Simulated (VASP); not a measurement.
VASP runs on RbS (space group Immm) share one base input (PBEsol GGA, plane waves, VASP's PBE PAW potentials (set 64)) and change the settings named in each case.

File KPOINTS:
```
Automatic mesh
0
Gamma
6 6 6
0 0 0
```

### INCAR
```
EDIFF  =  1E-6   # SCF stop (eV)
LCHARG  =  .FALSE.
LREAL  =  .FALSE.   # projection in real space or not
ISIF  =  2   # forces and stress, cell fixed
PREC  =  Accurate
ALGO  =  Normal   # blocked Davidson
SYSTEM  =  RbS
LWAVE  =  .FALSE.
LASPH  =  .TRUE.   # aspherical one-centre terms
NELM  =  100   # most electronic steps
LMAXMIX  =  4   # l cut-off of mixed one-centre charges
ISMEAR  =  -1
ENCUT  =  300   # plane-wave cut-off (eV)
GGA  =  PS   # PBEsol
SIGMA  =  0.01
```

**POSCAR**
```
RbS
1
   -2.4974300000     3.4276000000     4.3576900000
    2.4974300000    -3.4276000000     4.3576900000
    2.4974300000     3.4276000000    -4.3576900000
Rb S
2 2
Direct
  0.7748600000   0.2748600000   0.5000000000
  0.2251400000   0.7251400000   0.5000000000
  0.1543900000   0.0000000000   0.1543900000
  0.8456100000   0.0000000000   0.8456100000
```

POTCAR, in this order: Rb_sv S (PBE.64 set). Program: vasp_std.

```csv
change,E(σ→0) (eV/atom),pressure (GPa)
base run,-3.6260,-0.68
"GGA removed, POTCAR Rb_sv S (LDA.64 set)",-3.8042,-1.79
"GGA_COMPAT = .FALSE., LNONCOLLINEAR = .TRUE., LSORBIT = .TRUE., MAGMOM = 0.0 0.0 0.0 0.0 0.0 0.0 0.0 0.0 0.0 0.0 0.0 0.0, program vasp_ncl",-3.6395,-0.68
KPOINTS 3×3×3 Γ-centred mesh,-3.6258,-0.67
```
 Energies of different potentials or functionals have different zeros.  At 300 eV the pressure can carry a Pulay error.

Left out are runs that ran out of time, are held back, or changed the cell or the kind of run, fixed moments of cells without a moment, rows past the twelfth, gaps on odd meshes, pressures of charged cells and columns that move by less than the noise.

The structure comes from a computed database's RbS entry (Immm); how it stands against other phases isn't given here. The cell was not relaxed at this level.
